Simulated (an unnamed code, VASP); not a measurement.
# Cross-check of Sn2TeO between VASP and the unnamed code, part 2 of 2

Aim: how closely do two programs agree when they are given the same cell, functional and k mesh? The cell is generated by rule, not measured, and may not be a known phase. The cell is taken from a series of runs on this material, whose earlier steps may have relaxed, scaled, displaced or heated it; both programs get it as it stands.

VASP 6.6.1 and the unnamed code.

So far. Step 2 (unnamed code: single point, PBEsol, pair 1): The run ends at a pressure of 1.50 GPa, with forces up to 1.6 eV/Å. Step 3 (VASP: single point, PBEsol, pair 1): The run ends at a pressure of 1.52 GPa, with forces up to 1.6 eV/Å.

## Step 5: VASP: single point, PBEsol, pair 2

Level of this step: PBEsol; plane waves and PAW (Sn_d, O, Te); invented cell (VASP).

A single point takes one fixed geometry, so differences don't come from the geometry; what else differs is listed under the comparison. The cell compared in this pair holds 210.42 Å³, against 194.88 Å³ for the pair before.

File INCAR:

```
SYSTEM = Sn2TeO
PREC = Accurate
ENCUT = 600
EDIFF = 1E-06
NELM = 120
ISMEAR = 1
SIGMA = 0.2
LREAL = .FALSE.
ALGO = Normal
GGA = PS
NBANDS = 49
LORBIT = 11
LWAVE = .FALSE.
LCHARG = .FALSE.
ISIF = 2
LASPH = .TRUE.
GGA_COMPAT = .FALSE.
KPAR = 2
```

File POSCAR:

```
Sn2TeO
1.0
    7.0369296902      0.0000000000      0.0000000000
    0.0000000000      7.0369296902      0.0000000000
    0.0000000000      0.0000000000      4.2493039298
Sn O Te
4 2 2
Direct
    0.7038112086      0.2038112086      0.5000000000
    0.2961887914      0.7961887914      0.5000000000
    0.2038112086      0.2961887914      0.5000000000
    0.7961887914      0.7038112086      0.5000000000
    0.5000000000      0.0000000000      0.5000000000
    0.0000000000      0.5000000000      0.5000000000
    0.5000000000      0.5000000000      0.0000000000
    0.0000000000      0.0000000000      0.0000000000
```

File KPOINTS:

```
Automatic mesh
0
Gamma
6 6 8
0 0 0
```

PAW data sets: Sn_d, O and Te (PBE family, release 64).

Launch:

```sh
$ mpirun -np 2 vasp_std
```

Numbers of over 12 decimals in the logs are rounded to 6 here.

The log of the run:

```text
[banner, memory and clock lines left out]
running    2 mpi-ranks, on    1 nodes
[...]
[... a notice as in an earlier step ...]

 LDA part: xc-table for (Slater+PW92), standard interpolation
 POSCAR, INCAR and KPOINTS ok, starting setup
[...]
entering main loop
       N       E                     dE             d eps       ncg     rms          rms(c)
DAV:   1     0.956103461024E+03    0.95610E+03   -0.39623E+04  5207   0.230E+03
DAV:   2     0.141568140546E+03   -0.81454E+03   -0.78958E+03  4948   0.653E+02
DAV:   3    -0.283986913003E+02   -0.16997E+03   -0.16167E+03  5788   0.227E+02
DAV:   4    -0.429667812525E+02   -0.14568E+02   -0.14271E+02  5707   0.670E+01
[...]
DAV:  17    -0.388329592835E+02    0.44113E-05   -0.58014E-06  5615   0.147E-02    0.107E-02
DAV:  18    -0.388329582361E+02    0.10474E-05   -0.51305E-06  4860   0.867E-03    0.259E-03
DAV:  19    -0.388329582306E+02    0.55279E-08   -0.39896E-07  2826   0.404E-03
   1 F= -.38832958E+02 E0= -.38833300E+02  d E =0.102481E-02
```

Hardware: 2 MPI ranks of AMD EPYC 7R43 (Zen 3), shared host.

OUTCAR, selected parts (step 5):

```text
  Total        0.1345900      0.1345900     -0.0799560      0.0000000      0.0000000      0.0000000
  in kB        1.0248004      1.0248004     -0.6088041      0.0000000      0.0000000      0.0000000
  external PRESSURE =       0.4802656 kB  Pullay stress =       0.0000000 kB

 POSITION                                       TOTAL-FORCE (eV/Angst)
 -----------------------------------------------------------------------------------
      4.95267      1.43421      2.12465         0.036001      0.036001     -0.000000
      2.08426      5.60272      2.12465        -0.036001     -0.036001     -0.000000
      1.43421      2.08426      2.12465         0.036001     -0.036001     -0.000000
      5.60272      4.95267      2.12465        -0.036001      0.036001      0.000000
      3.51846      0.00000      2.12465         0.000000      0.000000     -0.000000
      0.00000      3.51846      2.12465         0.000000      0.000000     -0.000000
      3.51846      3.51846      0.00000         0.000000      0.000000     -0.000000
      0.00000      0.00000      0.00000         0.000000      0.000000     -0.000000
 -----------------------------------------------------------------------------------
    total drift:                                0.000000      0.000000      0.000000

  FREE ENERGIE OF THE ION-ELECTRON SYSTEM (eV)
  ---------------------------------------------------
  free  energy   TOTEN  =       -38.8329582306 eV

  energy  without entropy=      -38.8339830454  energy(sigma->0) =      -38.83329984

[... 1 part as in an earlier step ...]

[... 2 further parts left out ...]
[key lines of the parts left out:]
E-fermi :   5.9451
```

The run ends at a pressure of 0.05 GPa, with forces up to 0.051 eV/Å.

## Step 6: unnamed code: single point, PBEsol, pair 2

The same cell, functional, mesh and smearing now go to the unnamed code, which takes its cutoff from its data sets.

The cell is taken from a series of runs on this material, whose earlier steps may have relaxed, scaled, displaced or heated it; both programs get it as it stands.

File input.yaml:

```yaml
crystal:
  lattice:
    - [7.0369296902, 0.0, 0.0]
    - [0.0, 7.0369296902, 0.0]
    - [0.0, 0.0, 4.2493039298]
  atoms:
    - { symbol: Sn, position: [0.7038112086, 0.2038112086, 0.5] }
    - { symbol: Sn, position: [0.2961887914, 0.7961887914, 0.5] }
    - { symbol: Sn, position: [0.2038112086, 0.2961887914, 0.5] }
    - { symbol: Sn, position: [0.7961887914, 0.7038112086, 0.5] }
    - { symbol: O, position: [0.5, 0.0, 0.5] }
    - { symbol: O, position: [0.0, 0.5, 0.5] }
    - { symbol: Te, position: [0.5, 0.5, 0.0] }
    - { symbol: Te, position: [0.0, 0.0, 0.0] }
kpoints:
  mp_grid: { grid: [6, 6, 8] }
hamiltonian:
  xc: pbesol
scf:
  occupations: { method: methfessel_paxton, width: 0.2 }
output:
  forces: true
  stress: true
  eigenvalues: true
```

Launch:

```sh
$ dft run input.yaml --threads 4 --pin off --max-ram 14336MiB --backend cpu --events-out ev --progress --plain --runs-dir out
```

The log of the run:

```text
[...]
Crystal: 8 atoms, lattice volume = 210.419 Å³
Basis set: ecut = 420 eV, 4083 PW (Γ), exchange–correlation on 96×96×60 points (8 copies of the dense FFT grid, shifted against one another)
Bands: 60, of which v1, the nominal top of the filled ones, is band 50 counted from 1 (49 counted from 0)
Symmetry: 16 space group operations
[...]
k-points: 50 of 288
[...]
k-point 0: bands = [... 46 lower, 6.6120, 6.9710, 7.8812, 8.6634, 9.2716, 9.2716, 9.9009, 9.9009, ... 6 higher]
  k-point 1: bands = [... 46 lower, 6.1253, 6.7770, 8.2178, 8.2178, 8.8166, 9.2939, 10.8968, 10.8968, ... 6 higher]
  k-point 2: bands = [... 46 lower, 6.1447, 7.1986, 7.2253, 7.2253, 9.2130, 9.8932, 10.5185, 10.5185, ... 6 higher]
  k-point 49: bands = [... 46 lower, 6.5700, 6.5700, 7.6963, 7.6963, 8.2962, 8.2962, 8.3036, 8.3036, ... 6 higher]
[key lines of the parts left out:]
SCF converged after 7 iterations
Free energy (F): -38723.057698 eV
Fermi energy:    8.509310 eV
P = ⅓ Tr σ = 0.0009 GPa (0.009 kbar)
```

Wall time 10 s (4 threads of Arm Neoverse V1, shared host); peak memory 0.84 GiB.

The run ends at a pressure of 0.00 GPa, with forces up to 2.0e-4 eV/Å.

## Step 7: Differences

What differs besides the data sets and the points named for the pairs above, as far as they apply: the data sets hold 100 valence electrons in the unnamed code (on its default PAW (the set named soft_2) files) and 80 in VASP. Total energies have different zeros and are not compared.

Both answers:

```
      quantity  unnamed  VASP  difference
pressure (GPa)    0.00  0.05       -0.05
```

Forces (eV/Å; atoms numbered as in POSCAR):

```
atom      unnamed x, y, z           VASP x, y, z
 Sn1  0.000, 0.000, 0.000    0.036, 0.036, 0.000
 Sn2  0.000, 0.000, 0.000  -0.036, -0.036, 0.000
 Sn3  0.000, 0.000, 0.000   0.036, -0.036, 0.000
 Sn4  0.000, 0.000, 0.000   -0.036, 0.036, 0.000
  O5  0.000, 0.000, 0.000    0.000, 0.000, 0.000
  O6  0.000, 0.000, 0.000    0.000, 0.000, 0.000
 Te7  0.000, 0.000, 0.000    0.000, 0.000, 0.000
 Te8  0.000, 0.000, 0.000    0.000, 0.000, 0.000
```

The forces differ by 21 meV/Å r.m.s., where the r.m.s. force is 0.000 eV/Å in the unnamed code and 0.021 eV/Å in VASP: the atoms lie near their places of rest in the unnamed code, so a percentage would say little (all taken over all components).

## Step 8: What the set-up changes

Further runs change the set-up of one program: the unnamed code's method, potentials or start, or VASP's data sets, cutoff or form of LDA. The table gives the unnamed code less VASP for each quantity, since a change that brings one quantity closer may part another.

| run | r.m.s. force difference (meV/Å) | pressure (GPa) |
| --- | --- | --- |
| as above | 21 | -0.047 |
| VASP with the data sets Sn_sv_GW, O and Te | 6.8 | 0.40 |

## Step 9: VASP: single point, PBEsol, pair 3

A single point takes one fixed geometry, so differences don't come from the geometry; what else differs is listed under the comparison. The cell compared in this pair holds 194.88 Å³, against 210.42 Å³ for the pair before.

INCAR is that of step 5.

File POSCAR:

```
Sn2TeO
1.0
    4.6545958854      0.0000000000      4.4974265172
    4.6545958854      0.0000000000     -4.4974265172
    0.0000000000      4.6545958854      4.4974265172
Sn O Te
4 2 2
Direct
    0.4158837207      0.0830082592      1.0000000000
    0.9169917408      0.5841162793      1.0000000000
    0.0841162793      0.9158837207      0.4988919799
    0.5830082592      0.4169917408      0.5011080201
    0.4955530124      0.5044469876      1.0000000000
    0.0044469876      0.9955530124      1.0000000000
    0.0000000000      0.5000000000      0.5000000000
    0.5000000000      1.0000000000      0.5000000000
```

File KPOINTS:

```
Automatic mesh
0
Gamma
8 8 8
0 0 0
```

Launch:

```sh
$ mpirun -np 2 vasp_std
```

The log of the run:

```text
[... set-up lines as in an earlier step ...]
 entering main loop
       N       E                     dE             d eps       ncg     rms          rms(c)
DAV:   1     0.939976920808E+03    0.93998E+03   -0.39660E+04  6214   0.238E+03
DAV:   2     0.136380523940E+03   -0.80360E+03   -0.77748E+03  5798   0.671E+02
DAV:   3    -0.261146987722E+02   -0.16250E+03   -0.15315E+03  6843   0.223E+02
DAV:   4    -0.395576701740E+02   -0.13443E+02   -0.13105E+02  6792   0.639E+01
[...]
DAV:  15    -0.345613496051E+02    0.51960E-05   -0.60898E-06  5482   0.154E-02    0.207E-02
DAV:  16    -0.345613403667E+02    0.92385E-05   -0.20752E-05  7084   0.260E-02    0.319E-03
DAV:  17    -0.345613406788E+02   -0.31213E-06   -0.31869E-06  4622   0.703E-03
   1 F= -.34561341E+02 E0= -.34564676E+02  d E =0.100062E-01
```

OUTCAR, selected parts (step 9):

```text
  Total       -0.0028859     -0.0028859      0.0296788      0.0000000      0.0000000      0.0000000
  in kB       -0.0237265     -0.0237265      0.2440047      0.0000000      0.0000000      0.0000000
  external PRESSURE =       0.0655172 kB  Pullay stress =       0.0000000 kB

 POSITION                                       TOTAL-FORCE (eV/Angst)
 -----------------------------------------------------------------------------------
      2.32214      0.00000      1.49708        -0.106214      0.000000      0.020043
      6.98705      0.00000      1.49708         0.106214      0.000000      0.020043
      4.65460      2.32214     -1.49708        -0.000000     -0.106214     -0.020043
      4.65460      2.33246      3.00034        -0.000000      0.106214     -0.020043
      4.65460      0.00000     -0.04000        -0.000000      0.000000     -0.110063
      4.65460      0.00000     -4.45743        -0.000000      0.000000      0.110063
      2.32730      2.32730      0.00000        -0.000000      0.000000     -0.000000
      2.32730      2.32730      4.49743        -0.000000      0.000000     -0.000000
 -----------------------------------------------------------------------------------
    total drift:                               -0.000000     -0.000004      0.000002

  FREE ENERGIE OF THE ION-ELECTRON SYSTEM (eV)
  ---------------------------------------------------
  free  energy   TOTEN  =       -34.5613406788 eV

  energy  without entropy=      -34.5713468394  energy(sigma->0) =      -34.56467607

[... 3 further parts left out ...]
[key lines of the parts left out:]
E-fermi :   6.2189
```

The run ends at a pressure of 0.01 GPa, with forces up to 0.11 eV/Å.

## Step 10: unnamed code: single point, PBEsol, pair 3

The same cell, functional, mesh and smearing now go to the unnamed code, which takes its cutoff from its data sets.

The cell is taken from a series of runs on this material, whose earlier steps may have relaxed, scaled, displaced or heated it; both programs get it as it stands.

File input.yaml:

```yaml
crystal:
  lattice:
    - [4.6545958854, 0.0, 4.4974265172]
    - [4.6545958854, 0.0, -4.4974265172]
    - [0.0, 4.6545958854, 4.4974265172]
  atoms:
    - { symbol: Sn, position: [0.4158837207, 0.0830082592, 0.0] }
    - { symbol: Sn, position: [0.9169917408, 0.5841162793, 0.0] }
    - { symbol: Sn, position: [0.0841162793, 0.9158837207, 0.4988919799] }
    - { symbol: Sn, position: [0.5830082592, 0.4169917408, 0.5011080201] }
    - { symbol: O, position: [0.4955530124, 0.5044469876, 0.0] }
    - { symbol: O, position: [0.0044469876, -0.0044469876, 0.0] }
    - { symbol: Te, position: [0.0, 0.5, 0.5] }
    - { symbol: Te, position: [0.5, 0.0, 0.5] }
kpoints:
  mp_grid: { grid: [8, 8, 8] }
hamiltonian:
  xc: pbesol
scf:
  occupations: { method: methfessel_paxton, width: 0.2 }
output:
  forces: true
  stress: true
  eigenvalues: true
```

Launch:

```sh
$ dft run input.yaml --threads 4 --pin off --max-ram 14336MiB --backend cpu --events-out ev --progress --plain --runs-dir out
```

The log of the run:

```text
[...]
Crystal: 8 atoms, lattice volume = 194.876 Å³
Basis set: ecut = 420 eV, 3775 PW (Γ), exchange–correlation on 90×90×90 points (8 copies of the dense FFT grid, shifted against one another)
Bands: 60, of which v1, the nominal top of the filled ones, is band 50 counted from 1 (49 counted from 0)
Symmetry: 8 space group operations
[...]
k-points: 59 of 512 (time reversal used)
[...]
k-point 0: bands = [... 46 lower, 7.9439, 7.9439, 8.7451, 8.7451, 10.4130, 10.6821, 12.0382, 12.0382, ... 6 higher]
  k-point 1: bands = [... 46 lower, 7.7948, 7.9847, 8.4482, 8.6545, 10.7071, 10.8035, 11.2899, 11.9888, ... 6 higher]
  k-point 2: bands = [... 46 lower, 7.7451, 7.8138, 8.1348, 8.3046, 10.4435, 10.8116, 11.3875, 11.9059, ... 6 higher]
  k-point 58: bands = [... 46 lower, 7.7501, 7.8374, 8.6081, 9.1381, 9.1381, 9.2829, 9.4638, 9.4638, ... 6 higher]
[key lines of the parts left out:]
SCF converged after 8 iterations
Free energy (F): -38718.750271 eV
Fermi energy:    8.979509 eV
P = ⅓ Tr σ = 0.0080 GPa (0.080 kbar)
```

The job ended after 17 s (4 threads of Arm Neoverse V1, shared host; peak memory 0.8 GiB).

The run ends at a pressure of 0.01 GPa, with forces up to 0.11 eV/Å.

## Step 11: Side by side

What differs besides the data sets and the points named for the pairs above, as far as they apply: the data sets hold 100 valence electrons in the unnamed code (on its default PAW (the set named soft_2) files) and 80 in VASP. Total energies have different zeros and are not compared.

The two programs side by side:

| quantity | unnamed code | VASP | difference |
| --- | --- | --- | --- |
| pressure (GPa) | 0.01 | 0.01 | 0.00 |

Forces (eV/Å; atoms numbered as in POSCAR):

```
atom       unnamed x, y, z           VASP x, y, z
 Sn1  -0.108, 0.000, 0.000   -0.106, 0.000, 0.020
 Sn2   0.108, 0.000, 0.000    0.106, 0.000, 0.020
 Sn3  0.000, -0.108, 0.000  0.000, -0.106, -0.020
 Sn4   0.000, 0.108, 0.000   0.000, 0.106, -0.020
  O5  0.000, 0.000, -0.112   0.000, 0.000, -0.110
  O6   0.000, 0.000, 0.112    0.000, 0.000, 0.110
 Te7   0.000, 0.000, 0.000    0.000, 0.000, 0.000
 Te8   0.000, 0.000, 0.000    0.000, 0.000, 0.000
```

The forces differ by 8.3 meV/Å r.m.s., which is 15.2 % of the r.m.s. force of 0.054 eV/Å (both taken over all components).

## Step 12: Results

| Item | Value |
| --- | --- |
| r.m.s. force difference (single point, PBEsol, pair 1) | 1.6 % of the r.m.s. force |
| r.m.s. force difference (single point, PBEsol, pair 2) | 21 meV/Å |
| r.m.s. force difference (single point, PBEsol, pair 3) | 8.3 meV/Å |

What this shows: The r.m.s. force difference is 21 meV/Å (single point, PBEsol, pair 2), beyond the 12 meV/Å picked in this series as the mark of a large difference. The data sets hold unlike numbers of valence electrons (100 in the unnamed code and 80 in VASP), so part of the differences may come from the potentials. Single point, PBEsol, pair 2, VASP with the data sets Sn_sv_GW, O and Te: r.m.s. force difference goes from 21 to 6.8 meV/Å; the difference in pressure goes from -0.047 to 0.40 GPa. 4 further pairs of this series are not shown here. How closely two codes agree says nothing of how well the functional describes the real material.

[Lines on the potential files, build, host, timing and source positions are cut from VASP's logs without a mark.]

[Logs are printed without paths, hosts, clocks, repeated set-up lines and the standing remarks that a program may print on its own settings, such as how far it seeks lower states.]

[Hosts, paths, dates, database ids (printed as entryN), source tags and the programs' standing remarks are cut or masked in the printed files.]

[VASP runs that did not converge can be left out without a line of their own.]
